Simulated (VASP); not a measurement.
# Sn2GeO3 (P-3m1) in VASP: further runs

One crystal, Sn2GeO3, is run at these levels: PBE; tasks: relaxation of cell and atoms.

All numbers are computed with VASP 6.6.1; they aren't measurements. Logs are shortened: lines on timing, memory, paths and dates and some standing lists are left out, and cuts for length are marked.

## Step 1: The structure

It takes space group P-3m1 (No. 164, trigonal). The conventional cell has a = 3.456 Å, b = 3.456 Å, c = 8.822 Å, α = 90.00°, β = 90.00°, γ = 120.00°. Sn (site symmetry 3m) is surrounded by 6 O at 2.47 to 2.50 Å. Ge (site symmetry -3m) is surrounded by 6 O at 2.47 Å. O (site symmetry 3m) has 3 Ge at 2.47 Å and 3 Sn at 2.50 Å as nearest neighbours. O (site symmetry -3m) has 6 Sn at 2.47 Å as nearest neighbours.

The cell was built by a generator and needn't be a form met in nature.

## Step 2: Relaxation of cell and atoms, PBE

File INCAR:

```
PREC = Normal ; ENCUT = 520
EDIFF = 1E-4 ; ISMEAR = 0
SIGMA = 0.15 ; LREAL = False
LASPH = True ; NELM = 60
ALGO = Fast ; ISIF = 3
LWAVE = False ; LCHARG = False
GGA = PE ; IBRION = 2
NSW = 24 ; EDIFFG = -0.08
KPAR = 2
```

File KPOINTS:

```
regular mesh
0
Gamma
  5 5 2
```

File POSCAR:

```
Sn2GeO3
1.0
    3.4560341000      0.0000000000      0.0000000000
   -1.7280170500      2.9930133300      0.0000000000
    0.0000000000      0.0000000000      8.8221302900
Sn Ge O
2 1 3
Direct
    0.3333333300      0.6666666700      0.1647000000
    0.6666666700      0.3333333300      0.8353000000
    0.0000000000      0.0000000000      0.5000000000
    0.3333333300      0.6666666700      0.6650000200
    0.6666666700      0.3333333300      0.3349999800
    0.0000000000      0.0000000000      0.0000000000
```

Potentials or basis: VASP PAW PBE potentials, release 64 (Sn_d, Ge_d, O).

Command:

```
> cat potpaw_PBE.64/Sn_d/POTCAR potpaw_PBE.64/Ge_d/POTCAR potpaw_PBE.64/O/POTCAR > POTCAR
> mpirun -np 2 vasp_std > vasp.out
```

OUTCAR:

```text
PREC = Normal
   ENCUT = 520
   EDIFF = 1E-4
   ISMEAR = 0
   LREAL = False
   LASPH = True
   NELM = 60
   ISIF = 3
   GGA = PE
   IBRION = 2
   NSW = 24
   EDIFFG = -0.08

 ion  position               nearest neighbor table
   1  0.333  0.667  0.165-   6 2.47   6 2.47   6 2.47   5 2.50   5 2.50   5 2.50   2 3.53   2 3.53
                             2 3.53
   2  0.667  0.333  0.835-   6 2.47   6 2.47   6 2.47   4 2.50   4 2.50   4 2.50   1 3.53   1 3.53
                             1 3.53
   3  0.000  0.000  0.500-
   4  0.333  0.667  0.665-   2 2.50   2 2.50   2 2.50
   5  0.667  0.333  0.335-   1 2.50   1 2.50   1 2.50
   6  0.000  0.000  0.000-   1 2.47   2 2.47   2 2.47   1 2.47   2 2.47   1 2.47

  LATTYP: Found a hexagonal cell.
 ALAT       =     3.4560341000
 C/A-ratio  =     2.5526745497

  Lattice vectors:

 A1 = (   3.4560341000,   0.0000000000,   0.0000000000)
 A2 = (  -1.7280170500,   2.9930133300,   0.0000000000)
 A3 = (   0.0000000000,   0.0000000000,   8.8221302900)

Analysis of symmetry for initial positions (statically):
=====================================================================
 Subroutine PRICEL returns:
 Original cell was already a primitive cell.

 Routine SETGRP: Setting up the symmetry group for a
 hexagonal supercell.

 Subroutine GETGRP returns: Found 12 space group operations
 (whereof 12 operations were pure point group operations)
 out of a pool of 24 trial point group operations.

The static configuration has the point symmetry D_3d.

Analysis of symmetry for dynamics (positions and initial velocities):
=====================================================================
 Subroutine PRICEL returns:
 Original cell was already a primitive cell.

 Routine SETGRP: Setting up the symmetry group for a
 hexagonal supercell.

 Subroutine GETGRP returns: Found 12 space group operations
 (whereof 12 operations were pure point group operations)
 out of a pool of 24 trial point group operations.

The dynamic configuration has the point symmetry D_3d.

 Subroutine INISYM returns: Found 12 space group operations
 (whereof 12 operations are pure point group operations),
 and found     1 'primitive' translations

----------------------------------------------------------------------------------------

                                     Primitive cell

  volume of cell :      91.2557

  direct lattice vectors                    reciprocal lattice vectors
[... 71 lines left out ...]
   PREC   = normal    normal or accurate (medium, high low for compatibility)
   ISTART =      0    job   : 0-new  1-cont  2-samecut
   ICHARG =      2    charge: 1-file 2-atom 10-const
   ISPIN  =      1    spin polarized calculation?
   LNONCOLLINEAR =      F non collinear calculations
   LSORBIT =      F    spin-orbit coupling
   LASPH  =      T    aspherical Exc in radial PAW
   ENCUT  =  520.0 eV  38.22 Ry    6.18 a.u.   6.43  6.43 16.40*2*pi/ulx,y,z
   NELM   =     60;   NELMIN=  2; NELMDL= -5     # of ELM steps
   EDIFF  = 0.1E-03   stopping-criterion for ELM
   LREAL  =      F    real-space projection
   EDIFFG = -.8E-01   stopping-criterion for IOM
   NSW    =     24    number of steps for IOM
   IBRION =      2    ionic relax: 0-MD 1-quasi-New 2-CG
   NFREE  =      1    steps in history (QN), initial steepest desc. (CG)
   ISIF   =      3    stress and relaxation
   ISYM   =      2    0-nonsym 1-usesym 2-fastsym
   POTIM  = 0.5000    time-step for ionic-motion
   TEBEG  =    0.0;   TEEND  =   0.0 temperature during run
   PSTRESS=    0.0 pullay stress
   NELECT =      60.0000    total number of electrons
   NUPDOWN=      -1.0000    fix difference up-down
   EMIN   =  10.00;   EMAX   =-10.00  energy-range for DOS
   EFERMI =   0.00;   METHOD = LEGACY
   ISMEAR =     0;   SIGMA  =   0.15  broadening in eV -4-tet -1-fermi 0-gaus
   EFERMI_NEDOS =   21; number of points for ismear=-14 and -15
   IALGO  =     68    algorithm
   IMIX   =      4    mixing-type and parameters
     AMIX     =   0.40;   BMIX     =  1.00
     AMIX_MAG =   1.60;   BMIX_MAG =  1.00
  volume/ion in A,a.u.               =      15.21       102.64
  Fermi-wavevector in a.u.,A,eV,Ry     =   1.423547  2.690114 27.572024  2.026487
  Thomas-Fermi vector in A             =   2.544133
   LORBIT       =      0    0 simple, 1 ext, 2 COOP (PROOUT), +10 PAW based schemes
   GGA     = PE    functional components
   LHFCALC =     F    Hartree Fock is set to
   AEXX    =    0.0000 exact exchange contribution
   IVDW    =     0    specifies the selected vdW correction
   LEPSILON=     F    determine dielectric tensor
   LRPA    =     F    only Hartree local field effects (RPA)
 conjugate gradient relaxation of ions
 non-spin polarized calculation
 RMM-DIIS sequential band-by-band and
 Gauss-broadening in eV      SIGMA  =   0.15
  energy-cutoff  :      520.00
  volume of cell :       91.26
 maximum number of plane-waves:      2481
   NGX = 13   NGY = 13   NGZ = 33

--------------------------------------- Ionic step        1  -------------------------------------------

 number of electron      60.0000063 magnetization

 Free energy of the ion-electron system (eV)
  ---------------------------------------------------
  ext. energy  EPLUGINS =         0.00000000
  ---------------------------------------------------
  free energy    TOTEN  =       -31.47633604 eV

  energy without entropy =      -31.47609767  energy(sigma->0) =      -31.47621685

------------------------ aborting loop because EDIFF is reached ----------------------------------------

  FORCE on cell =-STRESS in cart. coord.  units (eV):
  Direction    XX          YY          ZZ          XY          YZ          ZX
  --------------------------------------------------------------------------------------
  -------------------------------------------------------------------------------------
  Total        2.7996621      2.7996621      1.4734134      0.0000000      0.0000000      0.0000000
  in kB       49.1536836     49.1536837     25.8687266      0.0000000      0.0000000      0.0000000
  external PRESSURE =      41.3920313 kB  Pullay stress =       0.0000000 kB
[... 227 lines left out ...]
--------------------------------------- Ionic step        7  -------------------------------------------

 number of electron      60.0000024 magnetization

 Free energy of the ion-electron system (eV)
  ---------------------------------------------------
  ext. energy  EPLUGINS =         0.00000000
  ---------------------------------------------------
  free energy    TOTEN  =       -31.66750837 eV

  energy without entropy =      -31.66750402  energy(sigma->0) =      -31.66750619

 E-fermi :   7.1516     XC(G=0): -10.8291

 val. band max:        6.7159874780   @ k =   0.4000   0.2000   0.5000
 cond. band min:       7.5523522481   @ k =   0.0000   0.0000   0.5000
 fundamental gap:      0.8363647701
 Fermi energy:         7.1515959953

 k-point     1 :       0.0000    0.0000    0.0000
  band No.  band energies     occupation
      1     -17.9028      2.00000
      2     -17.8930      2.00000
      3     -17.8930      2.00000
      4     -17.8837      2.00000
      5     -17.8837      2.00000
      6     -14.5343      2.00000
[... 412 lines left out ...]
  FREE ENERGIE OF THE ION-ELECTRON SYSTEM (eV)
  ---------------------------------------------------
  free  energy   TOTEN  =       -31.6675083684 eV

  energy  without entropy=      -31.6675040161  energy(sigma->0) =      -31.66750619

 reached required accuracy - stopping structural energy minimisation
```

OSZICAR:

```text
N       E                     dE             d eps       ncg     rms          rms(c)
DAV:   1     0.688178775235E+03    0.68818E+03   -0.29616E+04   824   0.330E+03
DAV:   2     0.104788384271E+03   -0.58339E+03   -0.56360E+03   732   0.794E+02
DAV:   3    -0.250774801204E+02   -0.12987E+03   -0.12428E+03   828   0.248E+02
[... 71 lines left out ...]
DAV:   1    -0.316678596915E+02   -0.13774E-02   -0.10378E+00   948   0.614E+00    0.344E-01
RMM:   2    -0.316679584264E+02   -0.98735E-04   -0.25348E-02   880   0.107E+00    0.158E-01
RMM:   3    -0.316675839281E+02    0.37450E-03   -0.32863E-03   928   0.474E-01    0.817E-02
RMM:   4    -0.316675079050E+02    0.76023E-04   -0.12046E-03   807   0.237E-01    0.356E-02
RMM:   5    -0.316675083684E+02   -0.46347E-06   -0.41547E-04   659   0.147E-01
   7 F= -.31667508E+02 E0= -.31667506E+02  d E =-.114393E-01
```

It took 49 s on 2 MPI ranks of Intel Xeon Platinum 8488C (Sapphire Rapids), shared host; peak memory 0.16 GiB.

What came out:

| Item | Value |
| --- | --- |
| Free energy | -31.6675 eV |
| Relaxed volume | 15.72 Å³/atom |
| Relaxed cell | a = 3.547 Å, b = 3.547 Å, c = 8.658 Å, α = 90.00°, β = 90.00°, γ = 120.00° |
| Space group after relaxing (to 0.05 Å) | P-3m1 (No. 164) |
| Energy gained by relaxing | 31.9 meV/atom |
| Ionic steps | 7 |
| Pressure after relaxing | -0.2 GPa |
| Largest force after relaxing | 0.021 eV/Å |
| Band gap on the k mesh | 0.84 eV, indirect (least direct gap 0.90 eV) |

Forces on the atoms (eV/Å):
```
Sn   0.000  0.000  0.014
Sn   0.000  0.000 -0.014
Ge   0.000  0.000  0.000
O    0.000  0.000 -0.021
O    0.000  0.000  0.021
O    0.000  0.000  0.000
```

Stress tensor (GPa, compression positive):
```
-0.28  0.00  0.00
 0.00 -0.28  0.00
 0.00  0.00 -0.09
```

Step by step:
| step | energy change (eV) | largest force (eV/Å) | pressure (GPa) | volume (Å³) |
| --- | --- | --- | --- | --- |
| 1 | 0.0000 | 0.8569 | 4.14 | 91.26 |
| 2 | -0.1075 | 0.3977 | -2.22 | 96.54 |
| 3 | -0.1081 | 0.4068 | -1.62 | 96.06 |
| 4 | -0.1550 | 0.3463 | -1.16 | 95.10 |
| 5 | -0.1797 | 0.2640 | 0.41 | 93.79 |
| 6 | -0.1902 | 0.0872 | 0.13 | 94.18 |
| 7 | -0.1912 | 0.0213 | -0.22 | 94.33 |

Final structure:
```xyz
6
Lattice="3.5470 0.0000 0.0000 -1.7735 3.0718 0.0000 0.0000 0.0000 8.6580" Properties=species:S:1:pos:R:3 pbc="T T T"
Sn    0.0000    2.0479    1.5213
Sn    1.7735    1.0239    7.1367
Ge    0.0000    0.0000    4.3290
O     0.0000    2.0479    5.6461
O     1.7735    1.0239    3.0118
O     0.0000    0.0000    0.0000
```

Levels at points of the mesh, in eV from the valence-band top:
| k point | band 26 | band 27 | band 28 | band 29 | band 30 | band 31 | band 32 | band 33 | band 34 | band 35 |
| --- | --- | --- | --- | --- | --- | --- | --- | --- | --- | --- |
| (0.00, 0.00, 0.00) | -2.88 | -2.74 | -2.74 | -1.31 | -1.03 | 2.10 | 2.33 | 4.40 | 4.40 | 5.55 |
| (0.00, 0.00, 0.50) | -2.73 | -2.73 | -2.53 | -2.03 | -0.41 | 0.84 | 4.18 | 4.18 | 4.92 | 5.26 |

Caveat: spin-orbit coupling is left out, which moves the levels of the heavy elements; an odd mesh through Γ misses points on the zone boundary, where band edges often lie; the relaxation stopped at a loose force limit of 0.08 eV/Å, so its end isn't a converged minimum.

(Continued in part 2 of 2.)
